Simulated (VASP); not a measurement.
Method: PBEsol GGA, VASP's PBE PAW potentials (set 64) (plane waves; VASP 6.6.1).

VASP ran on this input.

### INCAR
```
! general
SYSTEM   =  TaS2
PREC     =  Accurate
ENCUT    =  400
LREAL    =  F
LASPH    =  T

! electronic loop
EDIFF    =  1E-7
NELM     =  100
ALGO     =  Normal
LMAXMIX  =  6

! smearing
ISMEAR   =  -5

! functional
GGA      =  PS

! ions
ISIF     =  2

! output
LWAVE    =  F
LCHARG   =  T
LORBIT   =  11
NEDOS    =  601
```

### KPOINTS
```
Automatic mesh
0
G
 12 12 6
```

### POSCAR
```
TaS2
1
    3.3209756705    -0.0000000000     0.0000000000
   -1.6604878352     2.8760491960    -0.0000000000
    0.0000000000    -0.0000000000     6.0301566769
Ta S
1 2
Direct
  0.0000000000   0.0000000000   0.0000000000
  0.3333330000   0.6666670000   0.2552924417
  0.6666670000   0.3333330000   0.7447075583
```

POTCAR, in this order: Ta_pv S (PBE.64 set). Program: vasp_std.

Without a dispersion term in the relaxation, distances and binding between the weakly bound layers, chains or molecules are unreliable, and so is what depends on them.  Unless said otherwise, spin-orbit coupling is left out, though it shifts the bands of the heavy elements here.

Q: What does the run give for the energy per atom (σ→0), band gap (on the k-mesh)?

A: 
- energy per atom (σ→0) = -8.192 eV/atom
- band gap (on the k-mesh) = none (metal, semimetal or under 0.01 eV)

OSZICAR:
```
...
DAV:   9    -0.245755377317E+02    0.22451E-02   -0.68861E-03  3910   0.645E-01    0.418E-01
DAV:  10    -0.245751987603E+02    0.33897E-03   -0.39274E-03  3847   0.429E-01    0.815E-02
DAV:  11    -0.245752076577E+02   -0.88974E-05   -0.31713E-04  3994   0.119E-01    0.382E-02
DAV:  12    -0.245752267764E+02   -0.19119E-04   -0.58874E-05  3931   0.607E-02    0.162E-02
DAV:  13    -0.245752224056E+02    0.43708E-05   -0.20497E-05  3924   0.323E-02    0.406E-03
DAV:  14    -0.245752224722E+02   -0.66579E-07   -0.11623E-06  4015   0.839E-03    0.302E-03
DAV:  15    -0.245752224852E+02   -0.13022E-07   -0.66360E-08  2879   0.212E-03
   1 F= -.24575222E+02 E0= -.24575222E+02  d E =0.000000E+00
```

The structure comes from a measured TaS2 entry (P-3m1) of the Crystallography Open Database, whose conditions weren't checked. It was relaxed first. The electron count is odd and the run is not spin-polarised, which forces a metal. This is the undistorted 1T cell with one formula unit, which can't hold the charge-density wave that 1T-TaS2 forms on cooling; the real low-temperature phase is insulating.
